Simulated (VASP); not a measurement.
Level of theory: PBE GGA, VASP's PBE PAW potentials (set 64) (plane waves; VASP 6.6.1).

The input files of a VASP run:

### POSCAR
```
EuGe
6.0560670
  0.3835319193  -0.9235275964   0.0000000000
  0.3835319193   0.9235275964   0.0000000000
  0.0000000000   0.0000000000   0.6712590861
Eu Ge
2 2
direct
  0.1395600000   0.8604400000   0.7500000000
  0.8604400000   0.1395600000   0.2500000000
  0.4279400000   0.5720600000   0.7500000000
  0.5720600000   0.4279400000   0.2500000000
```

**INCAR**
```
GGA  =  PE   # PBE
ALGO  =  Normal
ISIF  =  2   # forces and stress, cell fixed
LCHARG  =  .False.
ISMEAR  =  1   # Methfessel-Paxton
LWAVE  =  .False.
ISPIN  =  2   # spin-polarised
LORBIT  =  10
NELM  =  100   # most electronic steps
EDIFF  =  1E-6   # SCF stop (eV)
PREC  =  Accurate
ENCUT  =  400   # plane-wave cut-off (eV)
LASPH  =  .True.   # aspherical one-centre terms
SIGMA  =  0.1
LREAL  =  .False.
LMAXMIX  =  6
SYSTEM  =  EuGe
```

### KPOINTS
```
Automatic
0
gamma
  6 6 6
```

POTCAR, in this order: Eu_2 Ge_d (PBE.64 set). Program: vasp_std. The INCAR's line for the spin-polarised start is left out here.

What VASP printed:

File OUTCAR:
```
 ion  position               nearest neighbor table
   1  0.140  0.860  0.750-   4 3.18   4 3.18   4 3.18   4 3.18   3 3.23   3 3.32   3 3.32   2 3.73
                             2 3.73   2 3.95   2 3.95   2 3.95   2 3.95
   2  0.860  0.140  0.250-   3 3.18   3 3.18   3 3.18   3 3.18   4 3.23   4 3.32   4 3.32   1 3.73
                             1 3.73   1 3.95   1 3.95   1 3.95   1 3.95
   3  0.428  0.572  0.750-   4 2.59   4 2.59   2 3.18   2 3.18   2 3.18   2 3.18   1 3.23   1 3.32
                             1 3.32
   4  0.572  0.428  0.250-   3 2.59   3 2.59   1 3.18   1 3.18   1 3.18   1 3.18   2 3.23   2 3.32
                             2 3.32
  LATTYP: Found a base centered orthorhombic cell.
 ALAT       =     4.6453900000
 B/A-ratio  =     2.4079549833
 C/A-ratio  =     0.8751019828
 Subroutine PRICEL returns:
 Original cell was already a primitive cell.
 Subroutine GETGRP returns: Found  8 space group operations
The static configuration has the point symmetry C_2h.
 The point group associated with its full space group is D_2h.
The dynamic configuration has the point symmetry C_2h.
The overall configuration has the point symmetry C_2h.
 Subroutine INISYM returns: Found  8 space group operations
 Subroutine IBZKPT returns following result:
 Found     52 irreducible k-points:

 Following reciprocal coordinates:
            Coordinates               Weight
  0.000000  0.000000  0.000000      1.000000
  0.166667  0.000000  0.000000      4.000000
  0.333333  0.000000  0.000000      4.000000
  0.500000 -0.000000  0.000000      2.000000
  0.166667  0.166667  0.000000      2.000000
  0.333333  0.166667  0.000000      4.000000
  0.500000  0.166667  0.000000      4.000000
 -0.333333  0.166667  0.000000      4.000000
 -0.166667  0.166667  0.000000      2.000000
  0.333333  0.333333  0.000000      2.000000
  0.500000  0.333333  0.000000      4.000000
 -0.333333  0.333333  0.000000      2.000000
  0.500000  0.500000  0.000000      1.000000
  0.000000  0.000000  0.166667      2.000000
...
```

OSZICAR:
```
       N       E                     dE             d eps       ncg     rms          rms(c)
DAV:   1     0.353125539172E+03    0.35313E+03   -0.18012E+04  5540   0.268E+03
DAV:   2     0.371094915354E+02   -0.31602E+03   -0.31291E+03  6720   0.701E+02
DAV:   3    -0.137811193101E+02   -0.50891E+02   -0.49081E+02  8744   0.195E+02
DAV:   4    -0.162121162096E+02   -0.24310E+01   -0.23924E+01  7254   0.437E+01
DAV:   5    -0.162951560519E+02   -0.83040E-01   -0.82892E-01  8904   0.975E+00    0.178E+01
DAV:   6    -0.160786620148E+02    0.21649E+00   -0.51015E-01  8070   0.424E+00    0.111E+01
DAV:   7    -0.160633796153E+02    0.15282E-01   -0.46721E-01  7928   0.473E+00    0.108E+00
DAV:   8    -0.160554218124E+02    0.79578E-02   -0.70579E-02  7708   0.214E+00    0.452E-01
DAV:   9    -0.160561344730E+02   -0.71266E-03   -0.75796E-03  8856   0.644E-01    0.148E-01
DAV:  10    -0.160560347656E+02    0.99707E-04   -0.12774E-03  8240   0.324E-01    0.663E-02
DAV:  11    -0.160560732836E+02   -0.38518E-04   -0.17114E-04  7032   0.118E-01    0.315E-02
DAV:  12    -0.160560762019E+02   -0.29183E-05   -0.82490E-05  8456   0.738E-02    0.220E-02
DAV:  13    -0.160560751952E+02    0.10066E-05   -0.11730E-05  6158   0.274E-02    0.550E-03
DAV:  14    -0.160560751201E+02    0.75163E-07   -0.23654E-06  4458   0.139E-02
   1 F= -.16056075E+02 E0= -.16055891E+02  d E =-.552054E-03  mag=     0.0000
```

**OUTCAR**
```
------------------------ aborting loop because EDIFF is reached ----------------------------------------
  FORCE on cell =-STRESS in cart. coord.  units (eV):
  Direction    XX          YY          ZZ          XY          YZ          ZX
  --------------------------------------------------------------------------------------
  Total       -0.7085178     -0.8148327      0.2640286      0.0000000     -0.0000000      0.0000000
  in kB      -10.7477554    -12.3604827      4.0051425      0.0000000     -0.0000000      0.0000000
  external PRESSURE =      -6.3676985 kB  Pullay stress =       0.0000000 kB
  volume of cell :      105.62
      direct lattice vectors                 reciprocal lattice vectors
     2.322695000 -5.592945000  0.000000000     0.215267179 -0.089398340  0.000000000
     2.322695000  5.592945000  0.000000000     0.215267179  0.089398340  0.000000000
     0.000000000  0.000000000  4.065190000     0.000000000  0.000000000  0.245990962
 POSITION                                       TOTAL-FORCE (eV/Angst)
 -----------------------------------------------------------------------------------
      2.32269      4.03184      3.04889         0.000000      0.209301      0.000000
      2.32269     -4.03184      1.01630         0.000000     -0.209301     -0.000000
      2.32269      0.80606      3.04889         0.000000     -0.021816      0.000000
      2.32269     -0.80606      1.01630         0.000000      0.021816      0.000000
 -----------------------------------------------------------------------------------
    total drift:                                0.000000      0.000000      0.000000
  FREE ENERGIE OF THE ION-ELECTRON SYSTEM (eV)
  ---------------------------------------------------
  free  energy   TOTEN  =       -16.0560751201 eV

  energy  without entropy=      -16.0555230658  energy(sigma->0) =      -16.05589110

 total charge

# of ion       s       p       d       tot
------------------------------------------
    1        0.308   6.548   0.704   7.559
    2        0.308   6.548   0.704   7.559
    3        1.147   1.225   9.985  12.357
    4        1.147   1.225   9.985  12.357
--------------------------------------------------
tot          2.909  15.546  21.377  39.833

 magnetization (x)

# of ion       s       p       d       tot
------------------------------------------
    1        0.000  -0.000   0.000   0.000
    2        0.000  -0.000   0.000   0.000
    3        0.000   0.000  -0.000   0.000
    4        0.000   0.000  -0.000   0.000
--------------------------------------------------
tot          0.000   0.000   0.000   0.000
```
(Selected blocks of OUTCAR.)

The 4f electrons are frozen in the core of the lanthanide potential, so 4f levels, which can set the real gap, and their magnetism are missing. The run has a spin-polarised start.

The structure comes from a computed database's EuGe entry (Cmcm); how it stands against other phases isn't given here. The cell was not relaxed at this level.
